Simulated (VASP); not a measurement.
VASP runs on HfN (rock salt) share one base input (PBE GGA, plane waves, VASP's PBE PAW potentials (set 64)) and change the settings named in each case.

### POSCAR
```
HfN
1
    0.0000000000     2.3169080000     2.2209960000
    2.2507920000     0.0000000000     2.2209960000
    2.2507920000     2.3169080000     0.0000000000
Hf N
1 1
Direct
  0.0000000000   0.0000000000   0.0000000000
  0.4782770000   0.5217230000   0.5217230000
```

### INCAR
```
SYSTEM = HfN
PREC = Accurate
ENCUT = 520
EDIFF = 1E-6
NELM = 100
ALGO = Normal
LREAL = .FALSE.
LASPH = .TRUE.
ISMEAR = 1
SIGMA = 0.1
GGA = PE
LMAXMIX = 6
LWAVE = .FALSE.
LCHARG = .FALSE.
ISIF = 2
```

File KPOINTS:
```
Regular mesh
0
G
  13 13 13
```

POTCAR, in this order: Hf_pv N (PBE.64 set). Program: vasp_std.

```
change                                      E(σ→0) (eV/atom)  pressure (GPa)  largest force (eV/Å)
------------------------------------------  ----------------  --------------  --------------------
base run                                            -10.8322            3.92                 1.199
ENCUT = 800, POTCAR Hf_pv N_h (PBE.64 set)          -10.8355            2.77                 1.201
POTCAR Hf N (PBE.64 set)                            -10.8761            3.89                 1.260
POTCAR Hf_pv N_s (PBE.64 set)                       -10.8359            3.91                 1.204
POTCAR Hf_sv N (PBE.64 set)                         -12.2289            4.65                 1.214
ENCUT = 800                                         -10.8356            3.95                 1.201
```
 Energies of different potentials or functionals have different zeros. Unless said otherwise, spin-orbit coupling is left out, though it shifts the bands of the heavy elements here.

Left out are runs that ran out of time, are held back, or changed the cell or the kind of run, fixed moments of cells without a moment, rows past the twelfth, gaps on odd meshes, pressures of charged cells and columns that move by less than the noise.

The compound is HfN in the rock salt structure. The cell was not relaxed at this level, it is distorted from the ideal structure. The electron count is odd and the run is not spin-polarised, which forces a metal.
